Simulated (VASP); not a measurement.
# Ta6Ti7N13 in VASP: further runs

Runs on Ta6Ti7N13. Level: PBE. Tasks: single point.

Program: VASP 6.6.1. These are calculated values, not measurements. Logs are shortened: lines on timing, memory, paths and dates and some standing lists are left out, and cuts for length are marked.

### 1 The cell of the first run

The cell holds a disordered packing, 26 atoms: a = 6.313 Å, b = 6.632 Å, c = 6.826 Å, α = 93.52°, β = 92.24°, γ = 89.39°.

### 2 Single point, PBE

INCAR

```
  PREC = Accurate
  ENCUT = 520
  EDIFF = 1E-6
  ISMEAR = -1
  SIGMA = 0.05
  LREAL = Auto
  LASPH = T
  NELM = 100
  ALGO = Normal
  ISIF = 2
  LWAVE = F
  LCHARG = F
  GGA = PE
  ISYM = 0
  NBANDS = 126
```

KPOINTS

```
Automatic mesh
0
Gamma
  1 1 1
  0.25 0.25 0.25
```

POSCAR

```
Ta6Ti7N13
1.0
    6.3112970000      0.0325060000     -0.1278500000
    0.0325060000      6.6287560000     -0.2064650000
   -0.1278500000     -0.2064650000      6.8217470000
Ti N Ta
7 13 6
Direct
    0.8525847671      0.0090346201      0.4127208610
    0.8135067752      0.3826057611      0.1984892638
    0.6548009796      0.3202778216      0.7791271746
    0.0813545474      0.3200941615      0.5734899608
    0.0810453603      0.0575813552      0.8221985048
    0.2780379941      0.4590853773      0.8994398678
    0.3072223810      0.6974317879      0.6263856803
    0.9441130960      0.3939057191      0.8476218194
    0.7508980362      0.3338175273      0.4712209277
    0.3413694255      0.2327772676      0.7227726915
    0.5380376865      0.6235053864      0.8106241932
    0.2541263464      0.4700993197      0.3996237488
    0.9186535605      0.0910380303      0.1232830864
    0.5042040457      0.3234413649      0.0763884689
    0.1436073887      0.9768869995      0.4874272205
    0.1449899504      0.7470999251      0.8450204839
    0.4050915947      0.9214230848      0.1898564367
    0.1364363792      0.4868148228      0.2091428506
    0.7562668117      0.9924506431      0.7037626922
    0.7762057286      0.7258186760      0.2498110902
    0.4796207168      0.6376455877      0.2704505173
    0.6664862268      0.9099293562      0.9803573525
    0.0611166975      0.7879449375      0.1153192608
    0.8268001842      0.6720867798      0.6717276089
    0.2231320353      0.1815829654      0.2109040335
    0.4630446178      0.0255887324      0.5233390262
```

Potentials or basis: VASP PAW PBE potentials, release 64 (Ti_sv, N, Ta_pv).

The run is started by

```bash
$ cat potpaw_PBE.64/Ti_sv/POTCAR potpaw_PBE.64/N/POTCAR potpaw_PBE.64/Ta_pv/POTCAR > POTCAR
$ mpirun -np 1 vasp_std > vasp.out
```

OUTCAR:

```text
PREC = Accurate
   ENCUT = 520
   EDIFF = 1E-6
   ISMEAR = -1
   LREAL = Auto
   LASPH = T
   NELM = 100
   ISIF = 2
   GGA = PE
   ISYM = 0

 ion  position               nearest neighbor table
   1  0.853  0.009  0.413-  15 1.90  19 2.11  13 2.14  20 2.17   9 2.26  26 2.60   4 2.68  23 2.79
                            24 2.94  25 3.03  22 3.17
   2  0.814  0.383  0.198-   9 1.96  13 2.08  14 2.12  18 2.16  20 2.29  21 2.73  25 2.90  23 3.22

   3  0.655  0.320  0.779-   8 1.93  10 2.08  11 2.14   9 2.22  14 2.27  19 2.29   6 2.68  24 2.74
                            26 2.79  22 3.12
   4  0.081  0.320  0.573-  12 1.96  10 2.00   8 2.12   9 2.18  15 2.35   5 2.51   6 2.63   1 2.68
                            25 2.77  24 2.88   7 2.89  26 3.10
   5  0.081  0.058  0.822-  16 2.11  10 2.18  19 2.21  13 2.33   4 2.51  23 2.77  25 2.84  22 3.06
                            24 3.13  26 3.22
   6  0.278  0.459  0.899-  10 1.92  14 2.07  11 2.11  16 2.13   8 2.17  18 2.32   7 2.53   4 2.63
                             3 2.68  23 2.92  25 2.93  21 2.97
   7  0.307  0.697  0.626-  16 1.85  11 1.97  12 2.11  15 2.35   6 2.53  26 2.55  21 2.71   4 2.89
                            24 3.07
   8  0.944  0.394  0.848-   3 1.93   4 2.12   6 2.17  24 2.36
   9  0.751  0.334  0.471-   2 1.96   4 2.18   3 2.22   1 2.26  24 2.59
  10  0.341  0.233  0.723-   6 1.92   4 2.00  26 2.04   3 2.08   5 2.18
  11  0.538  0.624  0.811-   7 1.97   6 2.11  24 2.12   3 2.14  22 2.30
  12  0.254  0.470  0.400-  18 1.48   4 1.96  21 2.07   7 2.11  25 2.25
  13  0.919  0.091  0.123-  25 2.07   2 2.08   1 2.14  22 2.17  23 2.19   5 2.33
  14  0.504  0.323  0.076-   6 2.07   2 2.12  25 2.27   3 2.27  21 2.41
  15  0.144  0.977  0.487-   1 1.90  26 2.05   7 2.35   4 2.35  25 2.46
  16  0.145  0.747  0.845-   7 1.85  23 1.94   5 2.11   6 2.13  24 2.33
  17  0.405  0.921  0.190-  21 2.04  25 2.06  22 2.22  26 2.35  23 2.38
  18  0.136  0.487  0.209-  12 1.48  25 2.09   2 2.16  23 2.18   6 2.32  21 2.41
  19  0.756  0.992  0.704-  22 2.10   1 2.11  24 2.17  26 2.20   5 2.21   3 2.29
  20  0.776  0.726  0.250-  21 1.98  23 2.11   1 2.17   2 2.29  22 2.35
  21  0.480  0.638  0.270-  20 1.98  17 2.04  12 2.07  14 2.41  18 2.41   7 2.71   2 2.73   6 2.97
                            23 2.99  26 3.01  22 3.04  24 3.44  25 3.44
  22  0.666  0.910  0.980-  19 2.10  13 2.17  17 2.22  11 2.30  20 2.35  23 2.75  24 2.77  21 3.04
                             5 3.06   3 3.12   1 3.17  26 3.45
  23  0.061  0.788  0.115-  16 1.94  20 2.11  18 2.18  13 2.19  17 2.38  22 2.75   5 2.77   1 2.79
                            25 2.84   6 2.92  21 2.99   2 3.22  24 3.37
  24  0.827  0.672  0.672-  11 2.12  19 2.17  16 2.33   8 2.36   9 2.59   3 2.74  22 2.77   4 2.88
                             1 2.94   7 3.07   5 3.13  23 3.37  26 3.43  21 3.44
  25  0.223  0.182  0.211-  17 2.06  13 2.07  18 2.09  12 2.25  14 2.27  15 2.46   4 2.77  26 2.81
                             5 2.84  23 2.84   2 2.90   6 2.93   1 3.03  21 3.44
  26  0.463  0.026  0.523-  10 2.04  15 2.05  19 2.20  17 2.35   7 2.55   1 2.60   3 2.79  25 2.81
                            21 3.01   4 3.10   5 3.22  24 3.43  22 3.45

IMPORTANT INFORMATION: All symmetrisations will be switched off!
NOSYMM: (Re-)initialisation of all symmetry stuff for point group C_1.

----------------------------------------------------------------------------------------

                                     Primitive cell

  volume of cell :     285.0121

  direct lattice vectors                    reciprocal lattice vectors
     6.311297000  0.032506000 -0.127850000     0.158509326 -0.000685414  0.002949963
     0.032506000  6.628756000 -0.206465000    -0.000685414  0.151003177  0.004557372
    -0.127850000 -0.206465000  6.821747000     0.002949963  0.004557372  0.146783235

  length of vectors
     6.312675509  6.632050252  6.826068089     0.158538256  0.151073489  0.146883593

  position of ions in fractional coordinates (direct lattice)
     0.852584767  0.009034620  0.412720861
     0.813506775  0.382605761  0.198489264
     0.654800980  0.320277822  0.779127175
     0.081354547  0.320094162  0.573489961
     0.081045360  0.057581355  0.822198505
     0.278037994  0.459085377  0.899439868
[... 18 lines left out ...]
     0.223132035  0.181582965  0.210904034
     0.463044618  0.025588732  0.523339026

  ion indices of the primitive-cell ions
   primitive index   ion index
                 1           1
                 2           2
                 3           3
                 4           4
                 5           5
                 6           6
[... 18 lines left out ...]
                25          25
                26          26

----------------------------------------------------------------------------------------

 KPOINTS: Automatic mesh

Automatic generation of k-mesh.
 Grid dimensions read from file:
 generate k-points for:    1    1    1

 Generating k-lattice:

  Cartesian coordinates                     Fractional coordinates (reciprocal lattice)
     0.158509326 -0.000685414  0.002949963     1.000000000  0.000000000  0.000000000
    -0.000685414  0.151003177  0.004557372     0.000000000  1.000000000 -0.000000000
     0.002949963  0.004557372  0.146783235     0.000000000 -0.000000000  1.000000000

  Length of vectors
     0.158538256  0.151073489  0.146883593

  Shift w.r.t. Gamma in fractional coordinates (k-lattice)
     0.250000000  0.250000000  0.250000000

 Subroutine IBZKPT returns following result:
 ===========================================

 Found      1 irreducible k-points:

 Following reciprocal coordinates:
            Coordinates               Weight
  0.250000  0.250000  0.250000      2.000000
   k-points           NKPTS =      1   k-points in BZ     NKDIM =      1   number of bands    NBANDS=    126
   number of dos      NEDOS =    301   number of ions     NIONS =     26
   total plane-waves  NPLWV = 129600
   dimension x,y,z NGX =    48 NGY =   50 NGZ =   54
   dimension x,y,z NGXF=    96 NGYF=  100 NGZF=  108
   ions per type =               7  13   6
   NGX,Y,Z   is equivalent  to a cutoff of  12.64, 12.53, 13.15 a.u.
   NGXF,Y,Z  is equivalent  to a cutoff of  25.28, 25.07, 26.30 a.u.
 SYSTEM =  unknown system
   PREC   = accura    normal or accurate (medium, high low for compatibility)
   ISTART =      0    job   : 0-new  1-cont  2-samecut
   ICHARG =      2    charge: 1-file 2-atom 10-const
   ISPIN  =      1    spin polarized calculation?
   LNONCOLLINEAR =      F non collinear calculations
   LSORBIT =      F    spin-orbit coupling
   LASPH  =      T    aspherical Exc in radial PAW
   ENCUT  =  520.0 eV  38.22 Ry    6.18 a.u.  11.74 12.33 12.69*2*pi/ulx,y,z
   NELM   =    100;   NELMIN=  2; NELMDL= -5     # of ELM steps
   EDIFF  = 0.1E-05   stopping-criterion for ELM
   LREAL  =      T    real-space projection
   EDIFFG = 0.1E-04   stopping-criterion for IOM
   NSW    =      0    number of steps for IOM
   IBRION =     -1    ionic relax: 0-MD 1-quasi-New 2-CG
   NFREE  =      0    steps in history (QN), initial steepest desc. (CG)
   ISIF   =      2    stress and relaxation
   ISYM   =      0    0-nonsym 1-usesym 2-fastsym
   POTIM  = 0.5000    time-step for ionic-motion
   TEBEG  =    0.0;   TEEND  =   0.0 temperature during run
   PSTRESS=    0.0 pullay stress
   NELECT =     215.0000    total number of electrons
   NUPDOWN=      -1.0000    fix difference up-down
   EMIN   =  10.00;   EMAX   =-10.00  energy-range for DOS
   EFERMI =   0.00;   METHOD = LEGACY
   ISMEAR =    -1;   SIGMA  =   0.05  broadening in eV -4-tet -1-fermi 0-gaus
   EFERMI_NEDOS =   21; number of points for ismear=-14 and -15
   IALGO  =     38    algorithm
   IMIX   =      4    mixing-type and parameters
     AMIX     =   0.40;   BMIX     =  1.00
     AMIX_MAG =   1.60;   BMIX_MAG =  1.00
  volume/ion in A,a.u.               =      10.96        73.98
  Fermi-wavevector in a.u.,A,eV,Ry     =   1.490276  2.816212 30.217467  2.220921
  Thomas-Fermi vector in A             =   2.603078
   LORBIT       =      0    0 simple, 1 ext, 2 COOP (PROOUT), +10 PAW based schemes
   GGA     = PE    functional components
   LHFCALC =     F    Hartree Fock is set to
   AEXX    =    0.0000 exact exchange contribution
   IVDW    =     0    specifies the selected vdW correction
   LEPSILON=     F    determine dielectric tensor
   LRPA    =     F    only Hartree local field effects (RPA)
 non-spin polarized calculation
  energy-cutoff  :      520.00
  volume of cell :      285.01
 maximum number of plane-waves:      7690
 NGX is ok and might be reduce to    48
   NGX = 23   NGY = 25   NGZ = 25

 number of electron     214.9999993 magnetization

 Free energy of the ion-electron system (eV)
  ---------------------------------------------------
  ext. energy  EPLUGINS =         0.00000000
  ---------------------------------------------------
  free energy    TOTEN  =      -253.22657142 eV

  energy without entropy =     -253.15027554  energy(sigma->0) =     -253.18842348

 E-fermi :   8.6911     XC(G=0): -12.6148

 val. band max:        8.6900382057   @ k =   0.2500   0.2500   0.2500
 cond. band min:       8.9844302352   @ k =   0.2500   0.2500   0.2500
 fundamental gap:      0.2943920295
 Fermi energy:         8.6911479191

 k-point     1 :       0.2500    0.2500    0.2500
  band No.  band energies     occupation
      1     -49.1047      2.00000
      2     -48.7396      2.00000
      3     -48.6603      2.00000
      4     -48.3950      2.00000
      5     -48.2885      2.00000
      6     -48.0475      2.00000
[... 111 lines left out ...]
    118      10.0716      0.00000
    119      10.1684      0.00000
 [bands above 119 left out]

------------------------ aborting loop because EDIFF is reached ----------------------------------------

  FORCE on cell =-STRESS in cart. coord.  units (eV):
  Direction    XX          YY          ZZ          XY          YZ          ZX
  --------------------------------------------------------------------------------------
  -------------------------------------------------------------------------------------
  Total       22.3268775      8.4030164     18.5935370     -2.3639156     -8.7904079     -7.7264659
  in kB      125.5091374     47.2370279    104.5223985    -13.2886030    -49.4147251    -43.4338419
  external PRESSURE =      92.4228546 kB  Pullay stress =       0.0000000 kB

 VOLUME and BASIS-vectors are now :
 -----------------------------------------------------------------------------
  energy-cutoff  :      520.00
  volume of cell :      285.01
      direct lattice vectors                 reciprocal lattice vectors
     6.311297000  0.032506000 -0.127850000     0.158509326 -0.000685414  0.002949963
     0.032506000  6.628756000 -0.206465000    -0.000685414  0.151003177  0.004557372
    -0.127850000 -0.206465000  6.821747000     0.002949963  0.004557372  0.146783235

 POSITION                                       TOTAL-FORCE (eV/Angst)
 -----------------------------------------------------------------------------------
      5.32844      0.00239      2.70461         0.503372      0.144184     -0.436615
      5.12134      2.52166      1.17104         0.387078     -0.629225      0.139735
      4.04344      1.98347      5.16517         0.257782     -0.404680     -0.379864
      0.45054      2.00606      3.83571        -0.598447      0.310976     -0.777038
      0.40826      0.21457      5.58658        -0.855094     -1.081334     -0.048520
      1.65471      2.86650      6.00542        -0.762355      0.147338      2.619915
[... 18 lines left out ...]
      1.38719      1.16738      1.37272         1.726212      0.264134      0.196493
      2.85634      0.07662      3.50560        -0.463956      0.749671      0.908437
 -----------------------------------------------------------------------------------
    total drift:                               -0.008178     -0.011935     -0.004941

  FREE ENERGIE OF THE ION-ELECTRON SYSTEM (eV)
  ---------------------------------------------------
  free  energy   TOTEN  =      -253.2265714163 eV

  energy  without entropy=     -253.1502755447  energy(sigma->0) =     -253.18842348
```

It took 3.5 min on 1 thread of Intel Xeon 8259CL, shared host; peak memory 0.35 GiB.

Results:

```yaml
Free_energy: -253.2266 eV
Pressure: 9.2 GPa
Largest_force: 2.733 eV/Å
Band_gap_on_the_k_mesh: zero (an odd number of electrons rules out a gap without spin polarisation)
```

Forces on the atoms (eV/Å):
```
Ti   0.503  0.144 -0.437
Ti   0.387 -0.629  0.140
Ti   0.258 -0.405 -0.380
Ti  -0.598  0.311 -0.777
Ti  -0.855 -1.081 -0.049
Ti  -0.762  0.147  2.620
Ti  -0.252  0.172 -1.425
N    0.902 -0.037 -0.119
N   -0.488  0.359  0.274
N   -0.209 -0.714 -0.025
N    1.301 -0.393  0.131
N    0.163  0.391 -0.458
N   -0.012 -0.899 -0.852
N    0.726  0.794  0.261
N   -0.890  0.191 -0.306
N   -0.701  0.688 -0.544
N   -0.072 -0.331 -0.019
N    0.236  1.523 -0.641
N   -0.078  0.029  0.286
N    1.231  0.035 -0.689
Ta   0.137 -0.560 -1.086
Ta  -1.338  0.248  0.561
Ta  -0.166 -0.149  1.053
Ta  -0.685 -0.850  1.376
Ta   1.726  0.264  0.196
Ta  -0.464  0.750  0.908
```

Caveat: the k points lie up to 1.00 Å⁻¹ apart, too coarse for converged energies and pressures of a metal; the atoms stand as in a frame of molecular dynamics; spin-orbit coupling is left out, which moves the levels of the heavy elements.

### 3 Single point, PBE

INCAR

```
SYSTEM = Ta6Ti7N13
  PREC = Accurate
  ENCUT = 520
  EDIFF = 1E-6
  ISMEAR = -1
  SIGMA = 0.05
  LREAL = Auto
  LASPH = .TRUE.
  NELM = 100
  ALGO = Normal
  ISIF = 2
  LWAVE = .FALSE.
  LCHARG = .FALSE.
  GGA = PE
  ISYM = 0
  NBANDS = 126
```

KPOINTS is that of step 2.

POSCAR

```
Ta6Ti7N13
1.0
    6.3112970000      0.0325060000     -0.1278500000
    0.0325060000      6.6287560000     -0.2064650000
   -0.1278500000     -0.2064650000      6.8217470000
Ti N Ta
7 13 6
Direct
    0.8335403821      0.0041493965      0.3980742533
    0.8401471678      0.3723853978      0.2103250629
    0.6569382145      0.3330083159      0.7701756035
    0.0856118309      0.3227309560      0.5608633858
    0.0604481792      0.0571484665      0.7981312496
    0.2745883654      0.4564671430      0.9050109321
    0.3081109083      0.7014577650      0.6175130003
    0.9597326698      0.3844166408      0.8356727981
    0.7605215124      0.3614161141      0.4748637634
    0.3441421311      0.2329799304      0.7229835367
    0.5548679772      0.6238573419      0.8093993484
    0.2540226721      0.4842738729      0.3791422349
    0.9267356763      0.0877640703      0.1130461691
    0.5220140220      0.3530341913      0.0846637521
    0.1256647248      1.0067572057      0.4691048146
    0.1381851864      0.7537066415      0.8373151361
    0.4027814231      0.9302261834      0.1898249457
    0.1527463340      0.4988423156      0.1846761684
    0.7489397465      1.0064489218      0.7070223248
    0.7810099662      0.7264397494      0.1950372107
    0.4944563376      0.6402088726      0.2513995268
    0.6305476421      0.9050395716      0.9750227487
    0.0596728697      0.8027723728      0.1139704498
    0.8431913325      0.6729833695      0.6958773938
    0.2433691616      0.1891074819      0.2097707264
    0.4478558212      0.0246122228      0.5261880761
```

Potentials or basis: VASP PAW PBE potentials, release 64 (Ti_sv, N, Ta_pv).

The run is started by

```bash
$ cat potpaw_PBE.64/Ti_sv/POTCAR potpaw_PBE.64/N/POTCAR potpaw_PBE.64/Ta_pv/POTCAR > POTCAR
$ mpirun -np 1 vasp_std > vasp.out
```

Run time: 3.8 min. Hardware: 1 thread of Intel Xeon 8259CL, shared host; peak memory 0.35 GiB.

It converged, with:

| Quantity | Value |
| --- | --- |
| Free energy | -253.6350 eV |
| Pressure | 12.8 GPa |
| Largest force | 2.428 eV/Å |
| Band gap on the k mesh | zero (an odd number of electrons rules out a gap without spin polarisation) |

Forces in eV/Å, atoms in the order of the input:
```
Ti   0.220 -0.051  0.316
Ti  -0.585  0.711 -1.724
Ti   0.248 -1.426  0.222
Ti  -0.244  0.862 -0.721
Ti  -0.202 -0.251  1.323
Ti  -0.130  0.824  0.184
Ti  -0.461 -1.139 -0.771
N    0.161  0.085 -0.084
N   -0.305  0.147  0.136
N   -0.432  0.089  0.787
N   -0.835  0.243  0.183
N    0.247 -0.220  0.649
N   -0.697  0.258 -0.289
N    0.422 -0.676  0.145
N   -0.321 -0.653  0.137
N    0.321  0.252  0.503
N    0.248 -1.250  0.282
N   -0.596  1.096  0.767
N   -0.614 -0.896 -0.625
N   -0.770 -0.713  1.020
Ta   0.018 -0.345  0.597
Ta   1.297  1.113 -1.102
Ta   2.279 -0.038 -0.835
Ta  -0.224  0.271 -1.050
Ta  -0.171  1.355 -0.521
Ta   1.124  0.353  0.473
```

Stress tensor (GPa, compression positive):
```
14.79 -0.18 -6.80
-0.18  8.66 -5.50
-6.80 -5.50 15.04
```

Levels at points of the mesh, in eV from the Fermi level:
```csv
k point,band 104,band 105,band 106,band 107,band 108,band 109,band 110,band 111
"(0.25, 0.25, 0.25)",-0.72,-0.57,-0.41,-0.33,0.00,0.21,0.41,0.52
```

Caveat: the k points lie up to 1.00 Å⁻¹ apart, too coarse for converged energies and pressures of a metal; the atoms stand as in a frame of molecular dynamics; spin-orbit coupling is left out, which moves the levels of the heavy elements.

(Part 1 of 2 ends here.)
